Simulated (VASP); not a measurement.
Consider the following.

```xyz
3
Lattice="1.5050 -2.6067 0.0000 1.5050 2.6067 0.0000 0.0000 0.0000 3.2600" Properties=species:S:1:pos:R:3 pbc="T T T"
Al     0.0000     0.0000     0.0000
B      1.5050     0.8689     1.6300
B      1.5050    -0.8689     1.6300
```

All values below come from PBE GGA, VASP's PBE PAW potentials (set 64) (plane waves; VASP). Numerical set-up: 520 eV cut-off, 11×11×9 Γ-centred mesh, first-order Methfessel-Paxton smearing of 0.10 eV, potentials Al_GW B.

Problem. Predict the energy per atom (σ→0), band gap (on the k-mesh) with the smallest direct gap where there is one.

Solution. 
- band gap (on the k-mesh) = none (metal, semimetal or under 0.01 eV)
- energy per atom (σ→0) = -5.764 eV/atom

The compound is AlB2 in the AlB2 type structure. The cell was not relaxed at this level. The run is one of a series of settings (POTCAR Al_GW B (PBE.64 set) against the base run), some of them coarse on purpose. The electron count is odd and the run is not spin-polarised, which forces a metal.
